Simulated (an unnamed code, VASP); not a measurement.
## AlInW (AlInW in the AlB2 type): VASP beside the unnamed code

Aim: how closely do two programs agree when they are given the same cell, functional and k mesh? The cell is generated by rule, not measured, and may not be a known phase. The cell is taken from a series of runs on this material, whose earlier steps may have relaxed, scaled, displaced or heated it; both programs get it as it stands.

Main program and level: unnamed code; plane waves, with VASP 6.6.1 beside it; PBE.

The structure was built from a prototype and need not be the compound's stable phase.

## 1. The starting structure

It takes space group P-6m2 (No. 187, hexagonal). The conventional cell has a = 4.007 Å, b = 4.007 Å, c = 4.207 Å, α = 90.00°, β = 90.00°, γ = 120.00°. Nearest to W lie 6 In at 3.13 Å and 6 Al at 3.13 Å. Nearest to Al lie 3 In at 2.31 Å and 6 W at 3.13 Å. Nearest to In lie 3 Al at 2.31 Å and 6 W at 3.13 Å. Farther neighbours are not listed.

Structure file:

```cif
data_structure
_symmetry_space_group_name_H-M 'P 1'
_symmetry_Int_Tables_number 1
_cell_length_a 4.0066
_cell_length_b 4.0066
_cell_length_c 4.2069
_cell_angle_alpha 90.000
_cell_angle_beta 90.000
_cell_angle_gamma 120.000
_cell_volume 58.48
loop_
_atom_site_label
_atom_site_type_symbol
_atom_site_fract_x
_atom_site_fract_y
_atom_site_fract_z
_atom_site_occupancy
W1 W 0.00000 0.00000 0.00000 1
Al2 Al 0.33333 0.66667 0.50000 1
In3 In 0.66667 0.33333 0.50000 1
```

## 2. The unnamed code: single point, PBE

The unnamed code runs on its PAW soft_1 files.

With cell and atoms fixed, the geometry can't cause a difference; cores, projectors, grids and the points listed under the comparison can.

Contents of input.yaml:

```yaml
crystal:
  lattice:
    - [4.00658, 0.0, 0.0]
    - [-2.00329, 3.4698, 0.0]
    - [0.0, 0.0, 4.20691]
  atoms:
    - { symbol: W, position: [0.0, 0.0, 0.0] }
    - { symbol: Al, position: [0.33333333, 0.66666667, 0.5] }
    - { symbol: In, position: [0.66666667, 0.33333333, 0.5] }
kpoints:
  mp_grid: { grid: [6, 6, 4] }
hamiltonian:
  xc: pbe
  pseudopotentials: { kind: paw, paw: { folder: soft_1 } }
scf:
  occupations: { method: gaussian, width: 0.1 }
output:
  forces: true
  stress: true
  eigenvalues: true
```

Run with:

```
$ dft run input.yaml --threads 4 --pin off --max-ram 12288MiB --backend cpu --events-out ev --progress --plain --runs-dir out
```

Numbers of over 12 decimals in the logs are rounded to 6 here.

What it wrote:

```text
Engine: dft, aarch64-unknown-linux-gnu
Pseudopotentials: kind: paw
Pseudopotential: W, paw, valence charge 14, recommended cutoff 420 eV (normal), soft_1/W.paw
Pseudopotential: Al, paw, valence charge 3, recommended cutoff 420 eV (normal), soft_1/Al.paw
Pseudopotential: In, paw, valence charge 13, recommended cutoff 420 eV (normal), soft_1/In.paw
Functional definition: PBE
  parameter kappa = 0.804
  parameter beta = 0.066725
  exchange = pbe_x(kappa = kappa, mu = beta*pi^2/3)
  correlation = pbe_c(beta = beta)
Crystal: 3 atoms, lattice volume = 58.485 Å³
Basis set: ecut = 420 eV, 1143 PW (Γ), exchange–correlation on 54×54×60 points (8 copies of the dense FFT grid, shifted against one another)
Bands: 19, of which v1, the nominal top of the filled ones, is band 15 counted from 1 (14 counted from 0)
Symmetry: 12 space group operations
Space group: P-6m2 (ITA 187), of the structure as read, at distance tolerance 3.9e-5 Å
k-points: 21 of 144 (time reversal used)
Non-local potential: W, projectors of the file, l = 0: 3, l = 1: 2, l = 2: 2, l = 3: 1
Non-local potential: Al, projectors of the file, l = 0: 2, l = 1: 2, l = 2: 1
Non-local potential: In, projectors of the file, l = 0: 2, l = 1: 2, l = 2: 2, l = 3: 1
PAW form: soft (Blöchl's): semilocal exchange-correlation on the pseudo side does not see the compensation charge
PAW one-centre angular grid: W, 590 points (default); XC on 64 Gauss nodes
PAW one-centre angular grid: Al, 110 points (default); XC on 64 Gauss nodes
PAW one-centre angular grid: In, 590 points (default); XC on 64 Gauss nodes
Initial density: superposition of atomic densities (chi_scale 0.1, normalization cell, long waves kept (reshape's long-wave potential 0.00 eV rms))
Initial wavefunctions: pseudopotential atomic-orbital guess
Functional: x = pbe(κ = 0.804, μ = 0.219515), c = pbe(β = 0.066725)
SCF iter   1: F=—  HF=-16517.623572 eV  |F-HF|=—  |Δ(HF+E_count)|=         —  Δρ=7.29e-2  dr2=7.43e0  ethr=3.10e-3  ⟨swp⟩=5.6  Hψ=2026  notcnv=0
preconditioner: auto → Kerker (q_TF=auto, 2.441 Å⁻¹)  [metal: Δε(μ)=0.052 eV  Ē_g=11.340 eV  σ=0.100 eV  W_gap=0.28  n_scr=20 (ndim 8)  ℏωp=22.8 eV  f_vac=0.000  D(μ)=4.44/eV (n_scr^D=58)]
SCF iter   2: F=—  HF=-16516.290956 eV  |F-HF|=—  |Δ(HF+E_count)|=    1.33e0  Δρ=2.18e-2  dr2=4.94e-1  ethr=3.10e-3  ⟨swp⟩=3.0  Hψ=934  notcnv=0
SCF iter   3: F=—  HF=-16516.203774 eV  |F-HF|=—  |Δ(HF+E_count)|=   8.72e-2  Δρ=8.68e-3  dr2=3.47e-2  ethr=1.65e-3  ⟨swp⟩=2.0  Hψ=573  notcnv=0
SCF iter   4: F=—  HF=-16516.198528 eV  |F-HF|=—  |Δ(HF+E_count)|=   5.25e-3  Δρ=2.82e-3  dr2=7.91e-3  ethr=1.16e-4  ⟨swp⟩=1.2  Hψ=480  notcnv=0
SCF iter   5: F=—  HF=-16516.196965 eV  |F-HF|=—  |Δ(HF+E_count)|=   1.56e-3  Δρ=7.52e-4  dr2=3.89e-4  ethr=2.64e-5  ⟨swp⟩=1.7  Hψ=434  notcnv=0
SCF iter   6: F=—  HF=-16516.196898 eV  |F-HF|=—  |Δ(HF+E_count)|=   6.64e-5  Δρ=2.17e-4  dr2=2.80e-5  ethr=1.30e-6  ⟨swp⟩=2.3  Hψ=563  notcnv=0
SCF iter   7: F=—  HF=-16516.196855 eV  |F-HF|=—  |Δ(HF+E_count)|=   4.34e-5  Δρ=7.30e-5  dr2=2.79e-6  ethr=9.34e-8  ⟨swp⟩=2.0  Hψ=611  notcnv=0
SCF iter   8: F=—  HF=-16516.196855 eV  |F-HF|=—  |Δ(HF+E_count)|=   4.49e-7  Δρ=2.10e-5  dr2=4.13e-7  ethr=9.29e-9  ⟨swp⟩=3.0  Hψ=721  notcnv=0
SCF iter   9: F=-16516.196855 eV  HF=-16516.196855 eV  |F-HF|=4.51e-9  |Δ(HF+E_count)|=   7.18e-8  Δρ=2.76e-6  dr2=6.93e-9  ethr=3.33e-10  ⟨swp⟩=4.2  Hψ=1335  notcnv=0
SCF 1 converged in 9 iterations: F = -16516.196855 eV  dr2 = 6.93e-9
  greatest PAW one-centre occupation: 0.999 electrons in one spin orbital (limit 2), on the W atom at site 0 (counted from 0), in its partial waves of l = 0
SCF converged after 9 iterations
Free energy (F): -16516.196855 eV
Harris-Foulkes:  -16516.196855 eV  (|F-HF|=4.51e-9)
Internal energy: -16516.173353 eV  (E = F + TS)
E sigma→0 (E₀):  -16516.185104 eV
Entropy (-TS):   -0.023502 eV (-7.834 meV/atom)
Fermi energy:    13.075653 eV
--- Per-component energies (eV) ---
  E_band       = -187.718027
  E_kinetic    = 663.380731
  E_local      = -1955.358676  (includes V_loc(G=0)·N_el)
  E_nonlocal   = 312.990437
  E_hartree    = 790.905680
  E_xc         = -446.839675
  E_vxc        = -348.020399  (∫ρ·V_xc dr)
  E_paw        = -13256.260419  (= ΣΔE_a)
  E_vpaw       = -442.522308  (= ΣTr[D̂ρ^β])
  E_aug_tail   = 0.000304  (compensation charges beyond the density's cutoff)
  E_ewald      = -2624.991735
  E_smearing   = -0.023502  (= −TS)
  E_closure    = 0.000000  (closes the sum)
  Σ components = -16516.196855   (vs F -16516.196855, Δ=0.00e0)
--- Forces (eV/Å), atoms counted from 1 ---
  atom   1  W      0.00000000    -0.00000000    -0.00000000
  atom   2  Al     0.00000000    -0.00000000    -0.00000000
  atom   3  In     0.00000000     0.00000000     0.00000000
  max |Σ_I F_I| component: 6.48e-17 eV/Å
--- Stress (GPa, compression-positive) ---
       17.581458      -0.000000      -0.000000
       -0.000000      17.581458      -0.000000
       -0.000000      -0.000000     -21.486695
  P = ⅓ Tr σ = 4.5587 GPa (45.587 kbar)
--- Band table (eV; the first three rows and the last of 21) ---
  k-point 0: bands = [... 11 lower, 11.1255, 11.1255, 11.4257, 12.7938, 12.7938, 15.4663, 15.7821, 15.7821]
  k-point 1: bands = [... 11 lower, 11.4805, 11.4805, 12.2822, 12.2822, 12.3340, 15.1573, 15.1573, 17.0702]
  k-point 2: bands = [... 11 lower, 11.8118, 11.8118, 12.1429, 12.1429, 12.9100, 14.1989, 14.1989, 18.2711]
  k-point 20: bands = [... 11 lower, 9.0233, 10.2497, 10.4730, 12.3238, 13.5049, 14.4892, 14.6244, 14.7548]
```

Run time: 0.88 s. Hardware: 4 threads of Arm Neoverse V1, shared host; peak memory 0.34 GiB.

The run ends at a pressure of 4.56 GPa.

## 3. VASP: single point, PBE

The same cell, functional, mesh and smearing now go to VASP, with its own data sets.

Lines of VASP's logs that name or quote its potential files are left out.

Contents of INCAR:

```
SYSTEM = AlInW
PREC = Accurate
ENCUT = 600
EDIFF = 1E-06
NELM = 120
ISMEAR = 0
SIGMA = 0.1
LREAL = .FALSE.
ALGO = Normal
GGA = PE
NBANDS = 17
LASPH = .TRUE.
LORBIT = 11
LWAVE = .FALSE.
LCHARG = .FALSE.
ISIF = 2
GGA_COMPAT = .FALSE.
```

Contents of POSCAR:

```
AlInW
1.0
    4.0065800000      0.0000000000      0.0000000000
   -2.0032900000      3.4698000000      0.0000000000
    0.0000000000      0.0000000000      4.2069100000
W Al In
1 1 1
Direct
    0.0000000000      0.0000000000      0.0000000000
    0.3333333333      0.6666666667      0.5000000000
    0.6666666667      0.3333333333      0.5000000000
```

Contents of KPOINTS:

```
Automatic mesh
0
Gamma
6 6 4
0 0 0
```

Potentials, in the order of the species: W, Al and In_d (PBE family, release 64).

Run with:

```
$ mpirun -np 1 vasp_std
```

What it wrote:

```text
[banner, memory and clock lines left out]
running    1 mpi-ranks, on    1 nodes
 distrk:  each k-point on    1 cores,    1 groups
 distr:  one band on    1 cores,    1 groups

 POSCAR found type information on POSCAR W AlIn
 POSCAR found :  3 types and       3 ions
 LDA part: xc-table for (Slater+PW92), standard interpolation
 POSCAR, INCAR and KPOINTS ok, starting setup
 FFT: planning ... GRIDC
 FFT: planning ... GRID_SOFT
 FFT: planning ... GRID
 WAVECAR not read
 entering main loop
       N       E                     dE             d eps       ncg     rms          rms(c)
DAV:   1     0.138802467815E+03    0.13880E+03   -0.11495E+04   722   0.161E+03
DAV:   2    -0.339399273382E+01   -0.14220E+03   -0.13886E+03   754   0.368E+02
DAV:   3    -0.153785383697E+02   -0.11985E+02   -0.11567E+02   959   0.980E+01
DAV:   4    -0.157572442691E+02   -0.37871E+00   -0.37152E+00   848   0.166E+01
DAV:   5    -0.157710857158E+02   -0.13841E-01   -0.13834E-01  1105   0.338E+00    0.126E+01
DAV:   6    -0.143806546364E+02    0.13904E+01   -0.11612E+01   903   0.141E+01    0.409E+00
DAV:   7    -0.141792567244E+02    0.20140E+00   -0.14325E+00   959   0.965E+00    0.304E+00
DAV:   8    -0.141486252689E+02    0.30631E-01   -0.11458E-01  1032   0.299E+00    0.111E+00
DAV:   9    -0.141469376621E+02    0.16876E-02   -0.71909E-03   932   0.104E+00    0.684E-01
DAV:  10    -0.141459477533E+02    0.98991E-03   -0.80228E-04   831   0.270E-01    0.153E-01
DAV:  11    -0.141458938585E+02    0.53895E-04   -0.15818E-04  1094   0.152E-01    0.431E-02
DAV:  12    -0.141458930958E+02    0.76270E-06   -0.25994E-05   913   0.311E-02    0.114E-02
DAV:  13    -0.141458937586E+02   -0.66283E-06   -0.32387E-06   646   0.108E-02
   1 F= -.14145894E+02 E0= -.14133993E+02  d E =-.238009E-01
```

From OUTCAR (step 3):

```text
ion  position               nearest neighbor table
   1  0.000  0.000  0.000-   2 3.13   2 3.13   3 3.13   3 3.13   2 3.13   3 3.13   2 3.13   3 3.13
                             3 3.13   3 3.13   2 3.13   2 3.13
   2  0.333  0.667  0.500-   3 2.31   3 2.31   3 2.31   1 3.13   1 3.13   1 3.13   1 3.13   1 3.13
                             1 3.13
   3  0.667  0.333  0.500-   2 2.31   2 2.31   2 2.31   1 3.13   1 3.13   1 3.13   1 3.13   1 3.13
                             1 3.13

  LATTYP: Found a hexagonal cell.
 ALAT       =     4.0065800000
 C/A-ratio  =     1.0500002496

 Subroutine GETGRP returns: Found 12 space group operations
 (whereof 12 operations were pure point group operations)

The static configuration has the point symmetry D_3h.

 Found     21 irreducible k-points:

   k-points           NKPTS =     21   k-points in BZ     NKDIM =     21   number of bands    NBANDS=     17

   dimension x,y,z NGX =    32 NGY =   32 NGZ =   36
   dimension x,y,z NGXF=    64 NGYF=   64 NGZF=   72

   ENCUT  =  600.0 eV  44.10 Ry    6.64 a.u.   8.00  8.00  8.40*2*pi/ulx,y,z

   NELECT =      22.0000    total number of electrons

 k-points in reciprocal lattice and weights: Automatic mesh
   0.00000000  0.00000000  0.00000000       0.007
   0.16666667 -0.00000000  0.00000000       0.042
   0.33333333 -0.00000000  0.00000000       0.042
   0.50000000 -0.00000000  0.00000000       0.021
   0.16666667  0.16666667  0.00000000       0.042
   0.33333333  0.16666667  0.00000000       0.083
   0.33333333  0.33333333  0.00000000       0.014
   0.00000000  0.00000000  0.25000000       0.014
   0.16666667 -0.00000000  0.25000000       0.083
[...]
0.33333333  0.16666667  0.50000000       0.083
   0.33333333  0.33333333  0.50000000       0.014

 average (electrostatic) potential at core
       1 -38.4866       2 -73.1870       3 -94.2305

 E-fermi :   7.8444

 k-point     1 :       0.0000    0.0000    0.0000
  band No.  band energies     occupation
    ...
      8       5.9077      2.00000
      9       5.9077      2.00000
     10       6.2163      2.00000
     11       7.5573      1.99995
     12       7.5573      1.99995
     13      10.2382      0.00000
     14      10.5705      0.00000
     15      10.5705      0.00000
     16      11.3955      0.00000
     17      11.4040      0.00000

 k-point     2 :       0.1667   -0.0000    0.0000
  band No.  band energies     occupation
    ...
      7       4.9052      2.00000
      8       5.7070      2.00000
      9       5.7924      2.00000
     10       6.0032      2.00000
     11       7.5059      2.00000
     12       8.3843      0.00000
     13       8.4167      0.00000
     14       9.2195      0.00000
     15      10.3084      0.00000
     16      12.3009      0.00000
    ...

 k-point     3 :       0.3333   -0.0000    0.0000
  band No.  band energies     occupation
    ...
      7       2.6477      2.00000
      8       5.4181      2.00000
      9       5.6968      2.00000
     10       6.1062      2.00000
     11       7.4079      2.00000
     12       7.9587      0.10588
     13       8.3654      0.00000
     14       9.7705      0.00000
     15      10.1686      0.00000
     16      12.5589      0.00000
    ...

  Total        6.2888135      6.2888133     -8.0602398      0.0000000      0.0000000     -0.0000000
  in kB      172.2811715    172.2811653   -220.8091474      0.0000000      0.0000000     -0.0000000
  external PRESSURE =      41.2510632 kB  Pullay stress =       0.0000000 kB

  energy-cutoff  :      600.00
  volume of cell :       58.48
      direct lattice vectors                 reciprocal lattice vectors
     4.006580000  0.000000000  0.000000000     0.249589425  0.144100525  0.000000000
    -2.003290000  3.469800000  0.000000000     0.000000000  0.288201049  0.000000000
     0.000000000  0.000000000  4.206910000     0.000000000  0.000000000  0.237704158

 POSITION                                       TOTAL-FORCE (eV/Angst)
 -----------------------------------------------------------------------------------
      0.00000      0.00000      0.00000        -0.000000      0.000000      0.000000
     -0.00000      2.31320      2.10345         0.000000     -0.000000      0.000000
      2.00329      1.15660      2.10345         0.000000      0.000000      0.000000
 -----------------------------------------------------------------------------------
    total drift:                                0.000001      0.000000      0.000000

  FREE ENERGIE OF THE ION-ELECTRON SYSTEM (eV)
  ---------------------------------------------------
  free  energy   TOTEN  =       -14.1458937586 eV

  energy  without entropy=      -14.1220928125  energy(sigma->0) =      -14.13399329

 total charge
# of ion       s       p       d       tot
------------------------------------------
    1        0.442   0.266   3.876   4.584
    2        0.426   0.450   0.000   0.876
    3        0.917   1.096   9.882  11.895
--------------------------------------------------
tot          1.785   1.812  13.758  17.355

[... 3 further parts left out ...]
```

The k-mesh is coarse for a metal.

The run ends at a pressure of 4.13 GPa.

## 4. Side by side

Known differences besides the potentials themselves: the data sets hold 30 valence electrons in the unnamed code (on its PAW soft_1 files) and 22 in VASP; the cutoff is 420 eV in the unnamed code and 600 eV in VASP. Total energies have different zeros and are not compared.

The two programs side by side:

```csv
quantity,unnamed code,VASP,difference
pressure (GPa),4.56,4.13,+0.43
```

## 5. Results

- difference in pressure (single point, PBE): 0.43 GPa

**Reading.** The difference in pressure is 0.43 GPa (single point, PBE), within the 1 GPa picked in this series as the mark of a large difference. The data sets hold unlike numbers of valence electrons (30 in the unnamed code and 22 in VASP), so part of the differences may come from the potentials. How closely two codes agree says nothing of how well the functional describes the real material.

[Lines on the potential files, build, host, timing and source positions are cut from VASP's logs without a mark.]

[Logs are printed without paths, hosts, clocks, repeated set-up lines and the standing remarks that a program may print on its own settings, such as how far it seeks lower states.]

[Hosts, paths, dates, database ids (printed as entryN), source tags and the programs' standing remarks are cut or masked in the printed files.]

[VASP runs that did not converge can be left out without a line of their own.]
